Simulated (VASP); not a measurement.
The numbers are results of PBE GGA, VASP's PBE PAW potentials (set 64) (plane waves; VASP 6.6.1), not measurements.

VASP input:

### KPOINTS
```
k-points along high-symmetry lines
10
Line-mode
Reciprocal
  0.000000   0.000000   0.000000 ! GAMMA
  0.500000  -0.000000   0.000000 ! M

  0.500000  -0.000000   0.000000 ! M
  0.333333   0.333333   0.000000 ! K

  0.333333   0.333333   0.000000 ! K
  0.000000   0.000000   0.000000 ! GAMMA

  0.000000   0.000000   0.000000 ! GAMMA
  0.000000   0.000000   0.500000 ! A

  0.000000   0.000000   0.500000 ! A
  0.500000  -0.000000   0.500000 ! L

  0.500000  -0.000000   0.500000 ! L
  0.333333   0.333333   0.500000 ! H

  0.333333   0.333333   0.500000 ! H
  0.000000   0.000000   0.500000 ! A

  0.500000  -0.000000   0.500000 ! L
  0.500000  -0.000000   0.000000 ! M

  0.333333   0.333333   0.500000 ! H
  0.333333   0.333333   0.000000 ! K
```

File POSCAR:
```
ZrSe2
1
    1.9011286122    -3.2928515814     0.0000000000
    1.9011286122     3.2928515814     0.0000000000
    0.0000000000     0.0000000000     6.8133033583
Zr Se
1 2
Direct
  0.0000000000   0.0000000000   0.0000000000
  0.3333330000   0.6666670000   0.2322056582
  0.6666670000   0.3333330000   0.7677943418
```

INCAR:
```
SYSTEM = ZrSe2
PREC = Accurate
ENCUT = 520
EDIFF = 1E-7
NELM = 100
ALGO = Normal
LREAL = .FALSE.
LASPH = .TRUE.
ISMEAR = 0
SIGMA = 0.05
GGA = PE
LMAXMIX = 4
LWAVE = .FALSE.
LCHARG = .FALSE.
LORBIT = 11
ICHARG = 11
```

POTCAR, in this order: Zr_sv Se (PBE.64 set). Program: vasp_std. Read from the step before: CHGCAR.

The run wrote:

**OUTCAR**
```
 ion  position               nearest neighbor table
   1  0.000  0.000  0.000-   2 2.71   3 2.71   3 2.71   2 2.71   3 2.71   2 2.71
   2  0.333  0.667  0.232-   1 2.71   1 2.71   1 2.71
   3  0.667  0.333  0.768-   1 2.71   1 2.71   1 2.71
  LATTYP: Found a hexagonal cell.
 ALAT       =     3.8022574265
 C/A-ratio  =     1.7919100666
 Subroutine PRICEL returns:
 Original cell was already a primitive cell.
 Subroutine GETGRP returns: Found 12 space group operations
The static configuration has the point symmetry D_3d.
The dynamic configuration has the point symmetry D_3d.
 Subroutine INISYM returns: Found 12 space group operations
   k-points           NKPTS =     90   k-points in BZ     NKDIM =     90   number of bands    NBANDS=     16
   number of dos      NEDOS =    301   number of ions     NIONS =      3
   total plane-waves  NPLWV =  42336
   dimension x,y,z NGX =    28 NGY =   28 NGZ =   54
   dimension x,y,z NGXF=    56 NGYF=   56 NGZF=  108
   ions per type =               1   2
   PREC   = accura    normal or accurate (medium, high low for compatibility)
   ISTART =      0    job   : 0-new  1-cont  2-samecut
   ICHARG =     11    charge: 1-file 2-atom 10-const
   ISPIN  =      1    spin polarized calculation?
   LNONCOLLINEAR =      F non collinear calculations
   LSORBIT =      F    spin-orbit coupling
   INIWAV =      1    electr: 0-lowe 1-rand  2-diag
   ENCUT  =  520.0 eV  38.22 Ry    6.18 a.u.   7.07  7.07 12.67*2*pi/ulx,y,z
   NELM   =    100;   NELMIN=  2; NELMDL= -5     # of ELM steps
   EDIFF  = 0.1E-06   stopping-criterion for ELM
   LREAL  =      F    real-space projection
   NLSPLINE    = F    spline interpolate recip. space projectors
   LMAXMIX     =    4 max onsite mixed and CHGCAR
   VOSKOWN=      0    Vosko Wilk Nusair interpolation
   EDIFFG = 0.1E-05   stopping-criterion for IOM
   NSW    =      0    number of steps for IOM
   NBLOCK =      1;   KBLOCK =      1    inner block; outer block
   IBRION =     -1    ionic relax: 0-MD 1-quasi-New 2-CG
   NFREE  =      0    steps in history (QN), initial steepest desc. (CG)
   ISIF   =      2    stress and relaxation
   ISYM   =      2    0-nonsym 1-usesym 2-fastsym
...
```

### OSZICAR
```
       N       E                     dE             d eps       ncg     rms          rms(c)
DAV:   1     0.177199852850E+03    0.17720E+03   -0.11672E+04  2888   0.134E+03
DAV:   2    -0.844819572626E+01   -0.18565E+03   -0.18385E+03  3904   0.304E+02
DAV:   3    -0.186352357657E+02   -0.10187E+02   -0.10052E+02  5048   0.649E+01
DAV:   4    -0.189186874515E+02   -0.28345E+00   -0.28336E+00  3864   0.908E+00
DAV:   5    -0.189243645788E+02   -0.56771E-02   -0.56769E-02  4504   0.107E+00
DAV:   6    -0.189244283509E+02   -0.63772E-04   -0.63772E-04  3752   0.134E-01
DAV:   7    -0.189244301877E+02   -0.18368E-05   -0.18367E-05  4496   0.162E-02
DAV:   8    -0.189244302172E+02   -0.29534E-07   -0.29859E-07  3776   0.243E-03
   1 F= -.18924430E+02 E0= -.18924430E+02  d E =-.150648E-09
```

### OUTCAR
```
 val. band max:        3.2754344599   @ k =   0.0000   0.0000   0.0000

 cond. band min:       3.6867433353   @ k =   0.5000   0.0000   0.5000



 k-point     1 :       0.0000    0.0000    0.0000
  band No.  band energies     occupation
      1     -46.2063      2.00000
      2     -24.2381      2.00000
      3     -24.1346      2.00000
      4     -24.1346      2.00000
      5      -9.6860      2.00000
      6      -8.7037      2.00000
      7      -1.0282      2.00000
      8       0.7664      2.00000
      9       0.7664      2.00000
     10       2.8212      2.00000
     11       3.2754      2.00000
     12       3.2754      2.00000
     13       4.3880      0.00000
     14       4.3880      0.00000
     15       4.8190      0.00000
     16       7.6609      0.00000

 k-point     2 :       0.0556    0.0000    0.0000
  band No.  band energies     occupation
      1     -46.2060      2.00000
      2     -24.2369      2.00000
      3     -24.1400      2.00000
      4     -24.1358      2.00000
      5      -9.6591      2.00000
      6      -8.7038      2.00000
      7      -0.9878      2.00000
      8       0.6982      2.00000
      9       0.7820      2.00000
     10       2.8660      2.00000
     11       2.9830      2.00000
     12       3.1467      2.00000
     13       4.4466      0.00000
     14       4.5251      0.00000
     15       4.8772      0.00000
     16       7.4589      0.00000

 k-point     3 :       0.1111    0.0000    0.0000
  band No.  band energies     occupation
      1     -46.2050      2.00000
      2     -24.2333      2.00000
      3     -24.1553      2.00000
      4     -24.1391      2.00000
      5      -9.5805      2.00000
      6      -8.7040      2.00000
      7      -0.8692      2.00000
      8       0.5333      2.00000
      9       0.8246      2.00000
     10       2.3654      2.00000
     11       2.8818      2.00000
     12       2.9412      2.00000
     13       4.4406      0.00000
     14       4.8111      0.00000
...
```

The density is held fixed in this step, so its total energy and stress have no physical meaning. Without a dispersion term in the relaxation, distances and binding between the weakly bound layers, chains or molecules are unreliable, and so is what depends on them.

The compound is ZrSe2 in the 1T layered structure. It was relaxed first, which changed the volume by +13 %.
